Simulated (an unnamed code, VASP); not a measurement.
# SiSe2: VASP beside the unnamed code, part 2 of 2

One calculation is typed for both programs; each brings its own data sets. How far apart do they land? The cell is taken from a series of runs on this material, whose earlier steps may have relaxed, scaled, displaced or heated it; both programs get it as it stands.

VASP 6.6.1 and the unnamed code.

So far: The starting structure; the unnamed code: zone-centre phonons, PBE.

**3. VASP: zone-centre phonons, PBE**

Level of this step: PBE; plane waves and PAW (Si, Se) (VASP).

The same cell, functional, mesh and smearing now go to VASP, with its own data sets.

Lines of VASP's logs that name or quote its potential files are left out.

Input file INCAR:

```
SYSTEM = SiSe2
PREC = Accurate
ENCUT = 500
EDIFF = 1E-08
NELM = 120
ISMEAR = 1
SIGMA = 0.2
LREAL = .FALSE.
ALGO = Normal
GGA = PE
NBANDS = 14
LORBIT = 11
LWAVE = .FALSE.
LCHARG = .FALSE.
ISIF = 2
IBRION = 8
LASPH = .TRUE.
GGA_COMPAT = .FALSE.
NELMDL = -8
KPAR = 2
```

Input file POSCAR:

```
SiSe2
1.0
    3.3671954285      0.0000000000      0.0000000000
   -1.6835977143      2.9160767806      0.0000000000
    0.0000000000      0.0000000000     30.4600000000
Si Se
1 2
Direct
    0.3333333333      0.6666666667      0.3282994091
    0.6666666666      0.3333333334      0.3810185543
    0.6666666666      0.3333333334      0.2755802639
```

Input file KPOINTS:

```
Automatic mesh
0
Gamma
15 15 1
0 0 0
```

Potentials, in the order of the species: Si and Se (PBE family, release 64).

On the command line:

```
$ mpirun -np 2 vasp_std
```

Numbers of over 12 decimals in the logs are rounded to 6 here.

The log of the run:

```text
[banner, memory and clock lines left out]
running    2 mpi-ranks, on    1 nodes
 distrk:  each k-point on    1 cores,    2 groups
 distr:  one band on    1 cores,    1 groups

 POSCAR found type information on POSCAR SiSe
 POSCAR found :  2 types and       3 ions
 LDA part: xc-table for (Slater+PW92), standard interpolation
 POSCAR, INCAR and KPOINTS ok, starting setup
 FFT: planning ... GRIDC
 FFT: planning ... GRID_SOFT
 FFT: planning ... GRID
 WAVECAR not read
 entering main loop
       N       E                     dE             d eps       ncg     rms          rms(c)
DAV:   1     0.120519635951E+03    0.12052E+03   -0.44983E+03   756   0.745E+02
DAV:   2     0.185984985558E+01   -0.11866E+03   -0.11059E+03  1318   0.135E+02
DAV:   3    -0.119570889479E+02   -0.13817E+02   -0.13542E+02  1036   0.594E+01
DAV:   4    -0.123229783008E+02   -0.36589E+00   -0.36386E+00  1000   0.115E+01
DAV:   5    -0.123301050339E+02   -0.71267E-02   -0.71229E-02  1006   0.162E+00
DAV:   6    -0.123303155263E+02   -0.21049E-03   -0.21048E-03  1006   0.293E-01
DAV:   7    -0.123303252586E+02   -0.97323E-05   -0.97325E-05  1070   0.575E-02
DAV:   8    -0.123303257000E+02   -0.44138E-06   -0.44125E-06  1100   0.109E-02    0.582E+00
DAV:   9    -0.122065114277E+02    0.12381E+00   -0.12183E-01   918   0.190E+00    0.336E+00
DAV:  10    -0.121748276723E+02    0.31684E-01   -0.12340E-01  1020   0.201E+00    0.382E-01
DAV:  11    -0.121743505948E+02    0.47708E-03   -0.12483E-02   942   0.672E-01    0.257E-01
DAV:  12    -0.121741561040E+02    0.19449E-03   -0.69352E-04  1114   0.168E-01    0.114E-01
DAV:  13    -0.121741209157E+02    0.35188E-04   -0.19032E-04  1120   0.820E-02    0.437E-02
DAV:  14    -0.121741254548E+02   -0.45391E-05   -0.68249E-05  1038   0.455E-02    0.198E-02
[...]
DAV:  22    -0.121743738994E+02   -0.20856E-05   -0.38434E-08   930   0.608E-04    0.242E-04
DAV:  23    -0.121743744836E+02   -0.58422E-06   -0.19755E-09   798   0.202E-04    0.239E-04
DAV:  24    -0.121743754089E+02   -0.92531E-06   -0.14076E-08   840   0.317E-04    0.970E-05
DAV:  25    -0.121743755405E+02   -0.13154E-06    0.39859E-10   732   0.121E-04    0.557E-05
DAV:  26    -0.121743756467E+02   -0.10624E-06    0.53899E-10   684   0.752E-05    0.187E-05
DAV:  27    -0.121743756596E+02   -0.12930E-07    0.10474E-09   708   0.316E-05    0.899E-06
DAV:  28    -0.121743756699E+02   -0.10300E-07    0.10523E-09   594   0.253E-05    0.299E-06
DAV:  29    -0.121743756719E+02   -0.19197E-08    0.10963E-09   696   0.125E-05
   1 F= -.12174376E+02 E0= -.12172688E+02  d E =-.506211E-02
 Linear response reoptimize wavefunctions to high precision
DAV:   1    -0.121743756726E+02   -0.71918E-09    0.11073E-09   690   0.576E-06
DAV:   2    -0.121743756726E+02   -0.16371E-10    0.11120E-09   672   0.236E-06
DAV:   3    -0.121743756726E+02   -0.20918E-10    0.10988E-09   552   0.107E-06
 Linear response DOF=           4
 Linear response progress:
  Degree of freedom:   1/  4
       N       E                     dE             d eps       ncg     rms          rms(c)
RMM:   1    -0.156307299653E-01   -0.15631E-01    0.49968E-03  7401   0.794E-01
RMM:   2    -0.141366646225E-01    0.14941E-02   -0.94654E-04  5131   0.185E-01    0.693E-02
RMM:   3    -0.141263634493E-01    0.10301E-04   -0.38262E-05  5070   0.373E-02    0.407E-02
RMM:   4    -0.141370329716E-01   -0.10670E-04   -0.22538E-05  5136   0.307E-02    0.453E-03
RMM:   5    -0.141153059401E-01    0.21727E-04   -0.93531E-07  5489   0.608E-03    0.157E-03
RMM:   6    -0.141066930858E-01    0.86129E-05   -0.98033E-08  5669   0.192E-03    0.579E-04
RMM:   7    -0.141073328494E-01   -0.63976E-06   -0.10548E-08  5516   0.699E-04    0.652E-05
RMM:   8    -0.141071879176E-01    0.14493E-06    0.40407E-10  5825   0.118E-04    0.285E-05
RMM:   9    -0.141072928111E-01   -0.10489E-06    0.15251E-09  5674   0.583E-05    0.566E-06
RMM:  10    -0.141072743297E-01    0.18481E-07    0.10575E-08  5980   0.121E-05    0.338E-06
RMM:  11    -0.141072718947E-01    0.24350E-08    0.13197E-09  5578   0.101E-05    0.613E-07
 first order change of Fermi-energy  -0.42887E-04
 force on displaced ion       1 direction 1 :  -4.097  -0.001   0.000
 Linear response progress:
  Degree of freedom:   2/  4
       N       E                     dE             d eps       ncg     rms          rms(c)
RMM:   1    -0.355985953384E-01   -0.35599E-01    0.82070E-02  1934   0.109E+00
RMM:   2    -0.341828218574E-01    0.14158E-02   -0.23660E-03  1263   0.318E-01    0.128E-01
RMM:   3    -0.339432400012E-01    0.23958E-03   -0.16485E-04  1378   0.690E-02    0.807E-02
RMM:   4    -0.338276655143E-01    0.11557E-03   -0.97378E-05  1291   0.490E-02    0.398E-02
RMM:   5    -0.337845944872E-01    0.43071E-04    0.87810E-06  1349   0.268E-02    0.841E-03
RMM:   6    -0.338027836994E-01   -0.18189E-04    0.34051E-07  1348   0.626E-03    0.355E-03
RMM:   7    -0.338161672313E-01   -0.13384E-04   -0.70878E-06  1355   0.357E-03    0.455E-04
RMM:   8    -0.338147541136E-01    0.14131E-05   -0.86438E-07  1381   0.805E-04    0.364E-04
RMM:   9    -0.338143114981E-01    0.44262E-06   -0.66673E-08  1404   0.719E-04    0.948E-05
RMM:  10    -0.338144499753E-01   -0.13848E-06   -0.87994E-09  1376   0.259E-04    0.642E-05
RMM:  11    -0.338145222916E-01   -0.72316E-07   -0.10225E-08  1402   0.311E-04    0.348E-05
RMM:  12    -0.338143985383E-01    0.12375E-06    0.14550E-07  1433   0.109E-04    0.164E-05
RMM:  13    -0.338144139570E-01   -0.15419E-07    0.79683E-08  1442   0.663E-05    0.144E-05
RMM:  14    -0.338144058875E-01    0.80695E-08    0.53818E-08  1412   0.274E-05    0.283E-06
 first order change of Fermi-energy  -0.29918E-06
 force on displaced ion       1 direction 3 :  -0.000   0.000 -10.344
 Linear response progress:
  Degree of freedom:   3/  4
       N       E                     dE             d eps       ncg     rms          rms(c)
RMM:   1    -0.725222138453E-01   -0.72522E-01    0.46417E-02  7435   0.156E+00
RMM:   2    -0.724451857662E-01    0.77028E-04   -0.24903E-03  5057   0.293E-01    0.922E-02
RMM:   3    -0.727129692006E-01   -0.26778E-03   -0.11464E-04  5200   0.595E-02    0.520E-02
RMM:   4    -0.731413608137E-01   -0.42839E-03   -0.55764E-05  5279   0.417E-02    0.654E-03
RMM:   5    -0.731199941220E-01    0.21367E-04   -0.25232E-06  5642   0.890E-03    0.239E-03
RMM:   6    -0.731186621428E-01    0.13320E-05   -0.14109E-07  5812   0.191E-03    0.102E-03
RMM:   7    -0.731262085713E-01   -0.75464E-05   -0.22086E-08  5477   0.813E-04    0.220E-04
RMM:   8    -0.731276360945E-01   -0.14275E-05    0.99365E-09  5849   0.270E-04    0.481E-05
RMM:   9    -0.731276228289E-01    0.13266E-07    0.19978E-08  5923   0.708E-05    0.246E-05
RMM:  10    -0.731275524264E-01    0.70403E-07    0.64923E-09  5643   0.521E-05    0.939E-06
RMM:  11    -0.731276406236E-01   -0.88197E-07   -0.47542E-10  6034   0.170E-05    0.332E-06
RMM:  12    -0.731276691261E-01   -0.28502E-07   -0.81164E-09  5319   0.123E-05    0.424E-07
RMM:  13    -0.731276688642E-01    0.26188E-09   -0.32015E-09  4671   0.692E-06    0.210E-07
 first order change of Fermi-energy   0.82875E-05
 force on displaced ion       2 direction 1 :   0.142   0.001  -0.000
 Linear response progress:
  Degree of freedom:   4/  4
       N       E                     dE             d eps       ncg     rms          rms(c)
RMM:   1    -0.128399618598E+00   -0.12840E+00    0.61504E-02  1669   0.160E+00
RMM:   2    -0.126008379256E+00    0.23912E-02   -0.32495E-03  1236   0.341E-01    0.115E-01
RMM:   3    -0.125943872923E+00    0.64506E-04   -0.20131E-04  1346   0.770E-02    0.644E-02
RMM:   4    -0.125946467389E+00   -0.25945E-05   -0.83248E-05  1327   0.401E-02    0.363E-02
RMM:   5    -0.125986295899E+00   -0.39829E-04   -0.18125E-05  1328   0.228E-02    0.797E-03
RMM:   6    -0.125996026799E+00   -0.97309E-05   -0.88094E-07  1364   0.472E-03    0.245E-03
RMM:   7    -0.125996162317E+00   -0.13552E-06   -0.34335E-07  1373   0.217E-03    0.649E-04
RMM:   8    -0.125998905870E+00   -0.27436E-05   -0.10564E-07  1379   0.903E-04    0.311E-04
RMM:   9    -0.126001707870E+00   -0.28020E-05   -0.82699E-08  1414   0.705E-04    0.164E-04
RMM:  10    -0.126003781291E+00   -0.20734E-05   -0.11999E-07  1384   0.726E-04    0.883E-05
RMM:  11    -0.126004679557E+00   -0.89827E-06   -0.58103E-08  1449   0.374E-04    0.551E-05
RMM:  12    -0.126005114029E+00   -0.43447E-06   -0.81081E-08  1466   0.212E-04    0.270E-05
RMM:  13    -0.126005062850E+00    0.51179E-07   -0.18758E-07  1471   0.169E-04    0.115E-05
RMM:  14    -0.126005114886E+00   -0.52036E-07   -0.13546E-07  1474   0.719E-05    0.855E-06
RMM:  15    -0.126005170743E+00   -0.55857E-07   -0.30401E-08  1478   0.683E-05    0.349E-06
RMM:  16    -0.126005175169E+00   -0.44260E-08   -0.54469E-08  1398   0.244E-05    0.296E-06
 first order change of Fermi-energy  -0.31375E+00
 force on displaced ion       2 direction 3 :  -0.000  -0.000  -8.504
 Linear response finished
```

Parts of OUTCAR (step 3):

```text
ion  position               nearest neighbor table
   1  0.333  0.667  0.328-   2 2.52   3 2.52   2 2.52   3 2.52   2 2.52   3 2.52
   2  0.667  0.333  0.381-   1 2.52   1 2.52   1 2.52
   3  0.667  0.333  0.276-   1 2.52   1 2.52   1 2.52

  LATTYP: Found a hexagonal cell.
 ALAT       =     3.3671954285
 C/A-ratio  =     9.0461039897

 Subroutine GETGRP returns: Found 12 space group operations
 (whereof  6 operations were pure point group operations)

The static configuration has the point symmetry C_3v.
 The point group associated with its full space group is D_3h.

 Found     27 irreducible k-points:

   k-points           NKPTS =     27   k-points in BZ     NKDIM =     27   number of bands    NBANDS=     14

   dimension x,y,z NGX =    28 NGY =   28 NGZ =  224
   dimension x,y,z NGXF=    56 NGYF=   56 NGZF=  448

   ENCUT  =  500.0 eV  36.75 Ry    6.06 a.u.   6.14  6.14 55.54*2*pi/ulx,y,z

   NELECT =      16.0000    total number of electrons

 k-points in reciprocal lattice and weights: Automatic mesh
   0.00000000  0.00000000  0.00000000       0.004
   0.06666667  0.00000000  0.00000000       0.027
   0.13333333  0.00000000  0.00000000       0.027
   0.20000000  0.00000000  0.00000000       0.027
   0.26666667  0.00000000  0.00000000       0.027
   0.33333333  0.00000000  0.00000000       0.027
   0.40000000  0.00000000  0.00000000       0.027
   0.46666667  0.00000000  0.00000000       0.027
   0.06666667  0.06666667  0.00000000       0.027
[...]
0.33333333  0.26666667  0.00000000       0.053
   0.33333333  0.33333333  0.00000000       0.009

 average (electrostatic) potential at core
       1 -93.5945       2 -61.4019       3 -61.4019

  Total        1.3726314      1.3726314      0.0642631     -0.0000000      0.0000000      0.0000000
  in kB        7.3530469      7.3530469      0.3442506     -0.0000000      0.0000000      0.0000000
  external PRESSURE =       5.0167815 kB  Pullay stress =       0.0000000 kB

  energy-cutoff  :      500.00
  volume of cell :      299.09
      direct lattice vectors                 reciprocal lattice vectors
     3.367195429  0.000000000  0.000000000     0.296983059  0.171463249  0.000000000
    -1.683597714  2.916076781  0.000000000     0.000000000  0.342926499  0.000000000
     0.000000000  0.000000000 30.460000000     0.000000000  0.000000000  0.032829941

 POSITION                                       TOTAL-FORCE (eV/Angst)
 -----------------------------------------------------------------------------------
     -0.00000      1.94405     10.00000        -0.000000      0.000000      0.000000
      1.68360      0.97203     11.60583         0.000000     -0.000000      0.021670
      1.68360      0.97203      8.39417         0.000000     -0.000000     -0.021670
 -----------------------------------------------------------------------------------
    total drift:                                0.000000     -0.000000      0.000002

 Eigenvectors and eigenvalues of the dynamical matrix
 ----------------------------------------------------

   1 f  =   10.296485 THz    64.694723 2PiTHz  343.453771 cm-1    42.582821 meV
             X         Y         Z           dx          dy          dz
     -0.000000  1.944051 10.000000     0.000000   -0.000000    0.921425
      1.683598  0.972026 11.605825    -0.000000    0.000000   -0.274751
      1.683598  0.972026  8.394175    -0.000000    0.000000   -0.274751

   2 f  =    6.479978 THz    40.714905 2PiTHz  216.148814 cm-1    26.799025 meV
             X         Y         Z           dx          dy          dz
     -0.000000  1.944051 10.000000     0.569321   -0.724535    0.000000
      1.683598  0.972026 11.605825    -0.169725    0.215997    0.000000
      1.683598  0.972026  8.394175    -0.169725    0.215997   -0.000000

   3 f  =    6.479978 THz    40.714905 2PiTHz  216.148814 cm-1    26.799025 meV
             X         Y         Z           dx          dy          dz
     -0.000000  1.944051 10.000000    -0.724535   -0.569321   -0.000000
      1.683598  0.972026 11.605825     0.215997    0.169725    0.000000
      1.683598  0.972026  8.394175     0.215997    0.169725    0.000000

   4 f  =    6.052746 THz    38.030526 2PiTHz  201.897882 cm-1    25.032136 meV
             X         Y         Z           dx          dy          dz
     -0.000000  1.944051 10.000000     0.000000   -0.000000   -0.000000
      1.683598  0.972026 11.605825    -0.000000    0.000000   -0.707107
      1.683598  0.972026  8.394175    -0.000000   -0.000000    0.707107

   5 f/i=    0.000207 THz     0.001303 2PiTHz    0.006917 cm-1     0.000858 meV
             X         Y         Z           dx          dy          dz
     -0.000000  1.944051 10.000000    -0.000000   -0.000000   -0.388556
      1.683598  0.972026 11.605825    -0.000000   -0.000000   -0.651546
      1.683598  0.972026  8.394175    -0.000000   -0.000000   -0.651546

   6 f/i=    0.000620 THz     0.003896 2PiTHz    0.020681 cm-1     0.002564 meV
             X         Y         Z           dx          dy          dz
     -0.000000  1.944051 10.000000    -0.297354    0.250005   -0.000000
      1.683598  0.972026 11.605825    -0.498720    0.419306   -0.000000
      1.683598  0.972026  8.394175    -0.498720    0.419306   -0.000000

   7 f/i=    0.000620 THz     0.003896 2PiTHz    0.020681 cm-1     0.002564 meV
             X         Y         Z           dx          dy          dz
     -0.000000  1.944051 10.000000     0.250005    0.297354   -0.000000
      1.683598  0.972026 11.605825     0.419306    0.498720   -0.000000
      1.683598  0.972026  8.394175     0.419306    0.498720   -0.000000

   8 f/i=    2.686394 THz    16.879112 2PiTHz   89.608464 cm-1    11.110029 meV
             X         Y         Z           dx          dy          dz
     -0.000000  1.944051 10.000000    -0.000000   -0.000000   -0.000000
      1.683598  0.972026 11.605825    -0.555982   -0.436903   -0.000000
      1.683598  0.972026  8.394175     0.555982    0.436903   -0.000000

   9 f/i=    2.686394 THz    16.879112 2PiTHz   89.608464 cm-1    11.110029 meV
             X         Y         Z           dx          dy          dz
     -0.000000  1.944051 10.000000     0.000000   -0.000000    0.000000
      1.683598  0.972026 11.605825    -0.436903    0.555982    0.000000
      1.683598  0.972026  8.394175     0.436903   -0.555982    0.000000

 ELASTIC MODULI CONTR FROM IONIC RELAXATION (kBar)
 Direction    XX          YY          ZZ          XY          YZ          ZX
 --------------------------------------------------------------------------------
 XX         -25.9465    -22.9015    -89.2360      0.0000     -0.0000     -0.0000
 YY         -22.9015    -25.9465    -89.2360      0.0000     -0.0000     -0.0000
 ZZ         -89.2360    -89.2360   -326.0352      0.0000     -0.0000     -0.0000
 XY           0.0000      0.0000      0.0000     -1.5225      0.0000      0.0000
 YZ          -0.0000     -0.0000     -0.0000      0.0000      0.0000      0.0000
 ZX          -0.0000     -0.0000     -0.0000      0.0000     -0.0000      0.0000
 --------------------------------------------------------------------------------
```

**4. Side by side**

Known differences besides the potentials themselves: the unnamed code cuts the interaction across the vacuum, VASP repeats the sheet without a dipole correction; the data sets hold 36 valence electrons in the unnamed code (on its PAW soft_1 files) and 16 in VASP; the cutoff is 420 eV in the unnamed code and 500 eV in VASP. Total energies have different zeros and are not compared.

Both answers:

```
                                                   quantity  unnamed  VASP  difference
optical mode 1 to 2 (imaginary, printed as negative) (cm⁻¹)   -89.7  -89.6        -0.1
                                      optical mode 3 (cm⁻¹)   201.2  201.9     -0.37 %
                                 optical mode 4 to 5 (cm⁻¹)   215.2  216.1     -0.45 %
                                      optical mode 6 (cm⁻¹)   343.1  343.5     -0.11 %
```

Modes are paired by rising frequency, not by their patterns, so a pair may set unlike modes beside each other; they are those without the splitting of longitudinal modes. Where the cell holds vacuum, a pressure given here is an average over it and none of the material.

**5. What came out**

* r.m.s. difference of the optical zone-centre modes, each program's sorted by frequency (zone-centre phonons, PBE): 0.66 cm⁻¹

**Reading.** The r.m.s. difference of the optical zone-centre modes, each program's sorted by frequency is 0.66 cm⁻¹ (zone-centre phonons, PBE). The data sets hold unlike numbers of valence electrons (36 in the unnamed code and 16 in VASP), so part of the differences may come from the potentials. How closely two codes agree says nothing of how well the functional describes the real material.

[Lines on the potential files, build, host, timing and source positions are cut from VASP's logs without a mark.]

[Logs are printed without paths, hosts, clocks, repeated set-up lines and the standing remarks that a program may print on its own settings, such as how far it seeks lower states.]

[Hosts, paths, dates, database ids (printed as entryN), source tags and the programs' standing remarks are cut or masked in the printed files.]

[VASP runs that did not converge can be left out without a line of their own.]
